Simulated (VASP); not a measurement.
These are PBE GGA, VASP's PBE PAW potentials (set 64) (plane waves; VASP) values and carry that method's errors.

A VASP calculation is set up with these files.

### INCAR
```
NFREE  =  2
ISMEAR  =  1   ! Methfessel-Paxton
SYSTEM  =  Ba
SIGMA  =  0.1   ! width (eV)
PREC  =  Accurate
EDIFF  =  1E-7
IBRION  =  6   ! finite differences
LCHARG  =  .FALSE.
NELM  =  100
POTIM  =  0.015   ! step
NSW  =  1   ! most ionic steps
ENCUT  =  530
ISIF  =  3   ! ions, shape and volume
GGA  =  PE   ! PBE
ALGO  =  Normal   ! blocked Davidson
LWAVE  =  .FALSE.
LREAL  =  .FALSE.   ! projection in real space or not
LASPH  =  .TRUE.   ! aspherical one-centre terms
LMAXMIX  =  4   ! l cut-off of mixed one-centre charges
```

### KPOINTS
```
Automatic mesh
0
Gamma
9 9 9
0 0 0
```

POSCAR:
```
Ba
1.0
 -2.5131673411   2.5131673411   2.5131673411
  2.5131673411  -2.5131673411   2.5131673411
  2.5131673411   2.5131673411  -2.5131673411
Ba
1
Cart
  2.5131673411   2.5131673411  -2.5131673411
```

POTCAR, in this order: Ba_sv (PBE.64 set). Program: vasp_std.

Output of the run:

### OUTCAR
```
 ion  position               nearest neighbor table
   1  0.000  0.000  0.000-
  LATTYP: Found a body centered cubic cell.
 ALAT       =     5.0263346822
 Subroutine PRICEL returns:
 Original cell was already a primitive cell.
 Subroutine GETGRP returns: Found 48 space group operations
The static configuration has the point symmetry O_h .
The dynamic configuration has the point symmetry O_h .
 Subroutine INISYM returns: Found 48 space group operations
 Subroutine IBZKPT returns following result:
 Found     35 irreducible k-points:

 Following reciprocal coordinates:
            Coordinates               Weight
  0.000000  0.000000  0.000000      1.000000
  0.111111  0.000000  0.000000     12.000000
  0.222222  0.000000  0.000000     12.000000
  0.333333  0.000000  0.000000     12.000000
  0.444444  0.000000  0.000000     12.000000
  0.111111  0.111111  0.000000     24.000000
  0.222222  0.111111  0.000000     48.000000
  0.333333  0.111111  0.000000     48.000000
  0.444444  0.111111 -0.000000     24.000000
  0.222222  0.222222  0.000000     24.000000
...
```

### OSZICAR
```
...
   6 F= -.19065512E+01 E0= -.19060410E+01  d E =-.153042E-02
       N       E                     dE             d eps       ncg     rms          rms(c)
DAV:   1    -0.197666485787E+01   -0.70114E-01   -0.27011E+00  1353   0.130E+01    0.119E+00
DAV:   2    -0.192334529254E+01    0.53320E-01   -0.10121E-01  1534   0.278E+00    0.609E-01
DAV:   3    -0.190524443917E+01    0.18101E-01   -0.94137E-02  1757   0.215E+00    0.178E-01
DAV:   4    -0.190545938020E+01   -0.21494E-03   -0.17453E-03  1583   0.331E-01    0.143E-01
DAV:   5    -0.190599820252E+01   -0.53882E-03   -0.62075E-04  1811   0.216E-01    0.261E-02
DAV:   6    -0.190601179430E+01   -0.13592E-04   -0.15913E-05  2088   0.334E-02    0.163E-02
DAV:   7    -0.190601137982E+01    0.41449E-06   -0.37782E-06  1656   0.173E-02    0.173E-03
DAV:   8    -0.190601118898E+01    0.19083E-06   -0.94682E-08  1495   0.216E-03    0.114E-03
DAV:   9    -0.190601098131E+01    0.20768E-06   -0.15782E-08   786   0.121E-03    0.285E-04
DAV:  10    -0.190601096823E+01    0.13078E-07   -0.20403E-09   773   0.377E-04
   7 F= -.19060110E+01 E0= -.19054390E+01  d E =-.171590E-02
       N       E                     dE             d eps       ncg     rms          rms(c)
DAV:   1    -0.192919586258E+01   -0.23185E-01   -0.11348E+00  3692   0.811E+00    0.658E-01
DAV:   2    -0.191242013848E+01    0.16776E-01   -0.34649E-02  4445   0.154E+00    0.350E-01
DAV:   3    -0.190616289880E+01    0.62572E-02   -0.30193E-02  4391   0.122E+00    0.961E-02
DAV:   4    -0.190621904238E+01   -0.56144E-04   -0.73075E-04  4543   0.208E-01    0.753E-02
DAV:   5    -0.190629954108E+01   -0.80499E-04   -0.11077E-04  5545   0.838E-02    0.330E-02
DAV:   6    -0.190630810198E+01   -0.85609E-05   -0.44497E-05  4757   0.614E-02    0.123E-02
DAV:   7    -0.190630921041E+01   -0.11084E-05   -0.29573E-06  4370   0.143E-02    0.222E-03
DAV:   8    -0.190630992549E+01   -0.71508E-06   -0.45319E-07  5148   0.464E-03    0.151E-03
DAV:   9    -0.190630995606E+01   -0.30577E-07   -0.35982E-08  2243   0.211E-03
   8 F= -.19063100E+01 E0= -.19057390E+01  d E =-.171285E-02
       N       E                     dE             d eps       ncg     rms          rms(c)
DAV:   1    -0.192773699832E+01   -0.21427E-01   -0.82458E-01  3840   0.611E+00    0.621E-01
DAV:   2    -0.191195986298E+01    0.15777E-01   -0.18341E-02  4518   0.859E-01    0.332E-01
DAV:   3    -0.190623855470E+01    0.57213E-02   -0.20495E-02  4777   0.896E-01    0.559E-02
DAV:   4    -0.190627792178E+01   -0.39367E-04   -0.16008E-04  4880   0.941E-02    0.355E-02
DAV:   5    -0.190630968903E+01   -0.31767E-04   -0.42255E-05  4612   0.482E-02    0.561E-03
DAV:   6    -0.190630988335E+01   -0.19432E-06   -0.36118E-07  6274   0.406E-03    0.412E-03
DAV:   7    -0.190631000801E+01   -0.12466E-06   -0.35958E-07  4239   0.522E-03    0.609E-04
DAV:   8    -0.190630998536E+01    0.22653E-07   -0.43076E-09  2267   0.573E-04
   9 F= -.19063100E+01 E0= -.19057390E+01  d E =-.171285E-02
       N       E                     dE             d eps       ncg     rms          rms(c)
DAV:   1    -0.191146845306E+01   -0.51584E-02   -0.72742E-01  3864   0.571E+00    0.378E-01
DAV:   2    -0.190708755543E+01    0.43809E-02   -0.75692E-03  4760   0.608E-01    0.224E-01
DAV:   3    -0.190590829470E+01    0.11793E-02   -0.96096E-03  4798   0.673E-01    0.440E-02
DAV:   4    -0.190606442561E+01   -0.15613E-03   -0.20036E-04  4943   0.936E-02    0.206E-02
DAV:   5    -0.190633225600E+01   -0.26783E-03   -0.98705E-05  6008   0.626E-02    0.444E-03
DAV:   6    -0.190631796139E+01    0.14295E-04   -0.98514E-07  4778   0.793E-03    0.139E-03
DAV:   7    -0.190630990647E+01    0.80549E-05   -0.11181E-07  4322   0.265E-03    0.283E-04
DAV:   8    -0.190630985906E+01    0.47407E-07   -0.31480E-09  2277   0.472E-04
  10 F= -.19063099E+01 E0= -.19057389E+01  d E =-.171286E-02
       N       E                     dE             d eps       ncg     rms          rms(c)
DAV:   1    -0.192770065466E+01   -0.21391E-01   -0.87768E-01  3775   0.639E+00    0.621E-01
DAV:   2    -0.191196844255E+01    0.15732E-01   -0.18524E-02  4642   0.858E-01    0.333E-01
DAV:   3    -0.190623803786E+01    0.57304E-02   -0.20428E-02  4913   0.894E-01    0.558E-02
DAV:   4    -0.190627732876E+01   -0.39291E-04   -0.15510E-04  4880   0.930E-02    0.357E-02
DAV:   5    -0.190630985717E+01   -0.32528E-04   -0.42245E-05  4652   0.485E-02    0.586E-03
DAV:   6    -0.190630988248E+01   -0.25310E-07   -0.22522E-07  6009   0.314E-03
  11 F= -.19063099E+01 E0= -.19057390E+01  d E =-.171278E-02
       N       E                     dE             d eps       ncg     rms          rms(c)
DAV:   1    -0.192271494874E+01   -0.16405E-01   -0.63944E-01  3907   0.530E+00    0.399E-01
DAV:   2    -0.191365725263E+01    0.90577E-02   -0.10294E-02  4741   0.629E-01    0.227E-01
DAV:   3    -0.190736376466E+01    0.62935E-02   -0.11448E-02  4700   0.626E-01    0.513E-02
DAV:   4    -0.190664743528E+01    0.71633E-03   -0.36253E-04  5291   0.134E-01    0.171E-02
DAV:   5    -0.190628119946E+01    0.36624E-03   -0.97190E-05  5867   0.633E-02    0.624E-03
DAV:   6    -0.190630600213E+01   -0.24803E-04   -0.12304E-06  4602   0.934E-03    0.674E-04
DAV:   7    -0.190630888808E+01   -0.28860E-05   -0.32927E-08  4327   0.142E-03    0.361E-04
DAV:   8    -0.190630988143E+01   -0.99334E-06   -0.53278E-09  2210   0.603E-04    0.263E-05
DAV:   9    -0.190630999053E+01   -0.10911E-06   -0.54632E-10  2097   0.161E-04    0.173E-05
DAV:  10    -0.190630997195E+01    0.18584E-07   -0.17565E-10  2023   0.735E-05
  12 F= -.19063100E+01 E0= -.19057390E+01  d E =-.171285E-02
       N       E                     dE             d eps       ncg     rms          rms(c)
DAV:   1    -0.192774521909E+01   -0.21435E-01   -0.90201E-01  3871   0.639E+00    0.621E-01
DAV:   2    -0.191196249658E+01    0.15783E-01   -0.18245E-02  4604   0.856E-01    0.332E-01
DAV:   3    -0.190623795991E+01    0.57245E-02   -0.20396E-02  4849   0.893E-01    0.558E-02
DAV:   4    -0.190627740547E+01   -0.39446E-04   -0.15494E-04  5038   0.928E-02    0.357E-02
DAV:   5    -0.190630981438E+01   -0.32409E-04   -0.41995E-05  4651   0.483E-02    0.572E-03
DAV:   6    -0.190630993230E+01   -0.11791E-06   -0.31665E-07  6130   0.371E-03    0.388E-03
DAV:   7    -0.190630998613E+01   -0.53836E-07   -0.31550E-07  4353   0.489E-03
  13 F= -.19063100E+01 E0= -.19057390E+01  d E =-.171284E-02
       N       E                     dE             d eps       ncg     rms          rms(c)
DAV:   1    -0.191695613357E+01   -0.10646E-01   -0.75004E-01   630   0.598E+00    0.239E-01
DAV:   2    -0.191290337163E+01    0.40528E-02   -0.11395E-02   742   0.884E-01    0.153E-01
DAV:   3    -0.190680684711E+01    0.60965E-02   -0.79594E-03   917   0.564E-01    0.206E-02
DAV:   4    -0.190677522597E+01    0.31621E-04   -0.62804E-05   831   0.629E-02    0.411E-03
DAV:   5    -0.190677392453E+01    0.13014E-05   -0.12288E-06  1027   0.902E-03    0.146E-03
DAV:   6    -0.190677260280E+01    0.13217E-05   -0.93763E-08   862   0.257E-03    0.153E-04
DAV:   7    -0.190677257065E+01    0.32158E-07   -0.17486E-09   485   0.339E-04
  14 F= -.19067726E+01 E0= -.19061878E+01  d E =-.175423E-02
       N       E                     dE             d eps       ncg     rms          rms(c)
DAV:   1    -0.190413566871E+01    0.26369E-02   -0.14914E+00   631   0.802E+00    0.887E-02
DAV:   2    -0.190676629907E+01   -0.26306E-02   -0.28186E-02   645   0.139E+00    0.543E-02
DAV:   3    -0.190677127833E+01   -0.49793E-05   -0.57330E-04   952   0.155E-01    0.635E-03
DAV:   4    -0.190677212352E+01   -0.84519E-06   -0.14305E-05   735   0.308E-02    0.108E-03
DAV:   5    -0.190677230199E+01   -0.17848E-06   -0.98707E-07   945   0.511E-03    0.229E-04
DAV:   6    -0.190677232697E+01   -0.24971E-07   -0.17626E-08   465   0.112E-03
  15 F= -.19067723E+01 E0= -.19061876E+01  d E =-.175426E-02
```

File OUTCAR:
```
------------------------ aborting loop because EDIFF is reached ----------------------------------------
  FORCE on cell =-STRESS in cart. coord.  units (eV):
  Direction    XX          YY          ZZ          XY          YZ          ZX
  --------------------------------------------------------------------------------------
  Total        0.0169270      0.0169270      0.0169270      0.0000000      0.0000000     -0.0000000
  in kB        0.4271370      0.4271370      0.4271370      0.0000000      0.0000000     -0.0000000
  external PRESSURE =       0.4271370 kB  Pullay stress =       0.0000000 kB
  volume of cell :       63.49
      direct lattice vectors                 reciprocal lattice vectors
    -2.513167341  2.513167341  2.513167341     0.000000000  0.198952132  0.198952132
     2.513167341 -2.513167341  2.513167341     0.198952132  0.000000000  0.198952132
     2.513167341  2.513167341 -2.513167341     0.198952132  0.198952132  0.000000000
 POSITION                                       TOTAL-FORCE (eV/Angst)
 -----------------------------------------------------------------------------------
     -0.01500      0.00000      0.00000        -0.000000     -0.000000      0.000000
 -----------------------------------------------------------------------------------
    total drift:                               -0.000170      0.000000      0.000000
  FREE ENERGIE OF THE ION-ELECTRON SYSTEM (eV)
  ---------------------------------------------------
  free  energy   TOTEN  =        -1.9067723270 eV

  energy  without entropy=       -1.9050180629  energy(sigma->0) =       -1.90618757

   1 f/i=    0.000000 THz     0.000000 2PiTHz    0.000000 cm-1     0.000000 meV
             X         Y         Z           dx          dy          dz
      0.000000  0.000000  0.000000     0.707107   -0.707107    0.000000

   2 f/i=    0.000000 THz     0.000000 2PiTHz    0.000000 cm-1     0.000000 meV
             X         Y         Z           dx          dy          dz
      0.000000  0.000000  0.000000    -0.707107   -0.707107    0.000000

   3 f/i=    0.000000 THz     0.000000 2PiTHz    0.000000 cm-1     0.000000 meV
             X         Y         Z           dx          dy          dz
      0.000000  0.000000  0.000000     0.000000    0.000000    1.000000

 ELASTIC MODULI CONTR FROM IONIC RELAXATION (kBar)
 Direction    XX          YY          ZZ          XY          YZ          ZX
 --------------------------------------------------------------------------------
 XX           0.0000      0.0000      0.0000      0.0000      0.0000      0.0000
 YY           0.0000      0.0000      0.0000      0.0000      0.0000      0.0000
 ZZ           0.0000      0.0000      0.0000      0.0000      0.0000      0.0000
 XY           0.0000      0.0000      0.0000      0.0000      0.0000      0.0000
 YZ           0.0000      0.0000      0.0000      0.0000      0.0000      0.0000
 ZX           0.0000      0.0000      0.0000      0.0000      0.0000      0.0000
 --------------------------------------------------------------------------------

 TOTAL ELASTIC MODULI (kBar)
 Direction    XX          YY          ZZ          XY          YZ          ZX
 --------------------------------------------------------------------------------
 XX         110.3563     78.3169     78.3169      0.0000      0.0000     -0.0000
 YY          78.3169    110.3563     78.3169      0.0000      0.0000     -0.0000
 ZZ          78.3169     78.3169    110.3563      0.0000      0.0000      0.0000
 XY           0.0000      0.0000      0.0000    104.2774     -0.0000      0.0000
 YZ           0.0000      0.0000      0.0000     -0.0000    104.2774      0.0000
 ZX          -0.0000     -0.0000      0.0000      0.0000      0.0000    104.2774
 --------------------------------------------------------------------------------
```
(Selected blocks of OUTCAR.)

Finite-difference elastic constants of metals are sensitive to mesh and smearing; only one mesh and one smearing width were run here, so the convergence of the shear constants is untested.

The compound is Ba in the bcc structure. It was relaxed first.
